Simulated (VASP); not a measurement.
All values below come from PBE GGA, VASP's PBE PAW potentials (set 64) (plane waves; VASP).

VASP ran on this input.

File POSCAR:
```
HgSe
4.4250550
  0.0000000000   0.7071068442   0.7071068442
  0.7071068442   0.0000000000   0.7071068442
  0.7071068442   0.7071068442   0.0000000000
Hg Se
1 1
Direct
  0.0000000000   0.0000000000   0.0000000000
  0.2500000000   0.2500000000   0.2500000000
```

**INCAR**
```
ENCUT = 350
PREC = Accurate
LCHARG = .FALSE.
LREAL = .FALSE.   ! projection in real space or not
ICHARG = 11   ! fixed density
EDIFF = 1E-6
ISMEAR = 0   ! Gaussian
NELM = 100
ALGO = Normal
LWAVE = .FALSE.
LASPH = .TRUE.   ! aspherical one-centre terms
LMAXMIX = 6
GGA = PE
SIGMA = 0.05
SYSTEM = HgSe
```

File KPOINTS:
```
k-points along high-symmetry lines
15
Line-mode
Reciprocal
  0.000000   0.000000   0.000000 ! GAMMA
 -0.500000  -0.500000   0.000000 ! X

 -0.500000  -0.500000   0.000000 ! X
 -0.375000  -0.375000   0.250000 ! U

 -0.375000   0.000000   0.375000 ! K
  0.000000   0.000000   0.000000 ! GAMMA

  0.000000   0.000000   0.000000 ! GAMMA
  0.000000   0.000000   0.500000 ! L

  0.000000   0.000000   0.500000 ! L
 -0.500000  -0.250000   0.250000 ! W

 -0.500000  -0.250000   0.250000 ! W
 -0.500000  -0.500000   0.000000 ! X
```

POTCAR, in this order: Hg Se (PBE.64 set). Program: vasp_std. Read from the step before: CHGCAR.

The resulting files:

OSZICAR:
```
       N       E                     dE             d eps       ncg     rms          rms(c)
DAV:   1     0.878249246868E+02    0.87825E+02   -0.70140E+03  2396   0.885E+02
DAV:   2    -0.124241625437E+00   -0.87949E+02   -0.84693E+02  2805   0.246E+02
DAV:   3    -0.333057104357E+01   -0.32063E+01   -0.31936E+01  2680   0.479E+01
DAV:   4    -0.334547693140E+01   -0.14906E-01   -0.14903E-01  2675   0.327E+00
DAV:   5    -0.334557011702E+01   -0.93186E-04   -0.93184E-04  2680   0.237E-01
DAV:   6    -0.334557115788E+01   -0.10409E-05   -0.10408E-05  2705   0.227E-02
DAV:   7    -0.334557117242E+01   -0.14538E-07   -0.14588E-07  1918   0.244E-03
   1 F= -.33455712E+01 E0= -.33438647E+01  d E =-.341290E-02
```

OUTCAR:
```
 val. band max:        0.9640740703   @ k =   0.0000   0.0000   0.0000

 cond. band min:       1.0421235499   @ k =   0.0000   0.0000   0.0357



 k-point     1 :       0.0000    0.0000    0.0000
  band No.  band energies     occupation
      1     -11.9309      2.00000
      2      -5.7287      2.00000
      3      -5.7287      2.00000
      4      -5.7287      2.00000
      5      -5.1235      2.00000
      6      -5.1235      2.00000
      7      -0.0813      2.00000
      8       0.9641      1.49188
      9       0.9641      1.49187
     10       0.9641      1.49187
     11       6.5498      0.00000
     12       6.5498      0.00000
     13       6.5498      0.00000

 k-point     2 :      -0.0357   -0.0357    0.0000
  band No.  band energies     occupation
      1     -11.9248      2.00000
      2      -5.7280      2.00000
      3      -5.7244      2.00000
      4      -5.7244      2.00000
      5      -5.1246      2.00000
      6      -5.1219      2.00000
      7      -0.2042      2.00000
      8       0.9332      1.87553
      9       0.9332      1.87553
     10       1.0940      0.00257
     11       6.4523      0.00000
     12       6.5895      0.00000
     13       6.5895      0.00000

 k-point     3 :      -0.0714   -0.0714    0.0000
  band No.  band energies     occupation
      1     -11.9066      2.00000
      2      -5.7260      2.00000
      3      -5.7119      2.00000
      4      -5.7119      2.00000
      5      -5.1295      2.00000
      6      -5.1186      2.00000
      7      -0.4740      2.00000
      8       0.8436      1.99995
      9       0.8436      1.99995
     10       1.3836      0.00000
     11       6.2079      0.00000
     12       6.7059      0.00000
     13       6.7059      0.00000

 k-point     4 :      -0.1071   -0.1071    0.0000
  band No.  band energies     occupation
      1     -11.8771      2.00000
      2      -5.7219      2.00000
      3      -5.6915      2.00000
      4      -5.6915      2.00000
...
```

The density is held fixed in this step, so its total energy and stress have no physical meaning. Unless said otherwise, spin-orbit coupling is left out, though it shifts the bands of the heavy elements here.

The compound is HgSe in the zinc blende structure. It was relaxed first, which changed the volume by +9 %.
